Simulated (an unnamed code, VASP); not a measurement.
BaPb in VASP and in the unnamed code

```
CELL_PARAMETERS angstrom
0.00000 3.61849 3.61849
3.61849 0.00000 3.61849
3.61849 3.61849 0.00000
ATOMIC_POSITIONS crystal
Ba 0.00000 0.00000 0.00000
Pb 0.50000 0.50000 0.50000
```

The cell was built by a generator and needn't be a form met in nature.

Alike in both runs: task relaxation of cell and atoms; functional LDA; k mesh 5 × 5 × 5; occupations fermi-dirac, width 0.05 eV; spin-orbit coupling, no magnetisation.

|  | VASP | unnamed code |
| --- | --- | --- |
| version | VASP 6.6.1 | unnamed code |
| potentials or method | VASP PAW LDA potentials, release 64 (Ba_sv, Pb_d) | unnamed-code PAW |
| plane-wave cutoff (eV) | 600 | 420 |
| valence electrons in the cell | 24 | 24 |

|  | VASP | unnamed code | unnamed code less VASP |
| --- | --- | --- | --- |
| gap on the k mesh at the Fermi level, each at its own relaxed structure (eV) | none | none | - |
| relaxed volume (Å³/atom) | 42.78 | 42.32 | -0.463 |
| relaxed cell length with the largest relative difference (Å) | 4.946 | 4.928 | -0.0179 |
| energy change over the relaxation (meV/atom) | -32 | -39 | -7.2 |

A gap of «none» marks a metal or a gap that the smearing closes.

Caveats: the plane-wave basis is chosen anew once the cell has moved, so the energies of steps on either side of that aren't comparable (unnamed code); the PAW data sets come from PBE, with cores solved anew for the run's functional, which leaves a small shift of forces and pressure (unnamed code).

Cost of the runs:

- unnamed code: 5.6 s of wall time on 2 threads of an AMD EPYC 9R45 (Zen 5), started by `dft run input.yaml --threads 2 --pin off --max-ram 5632MiB --backend cpu --events-out ev --progress --plain --runs-dir out`.

Each time is that of a single run on a host shared with other jobs, which can slow it. The unnamed code's time covers its whole relaxation, of 5 steps. The unnamed code was a development build.
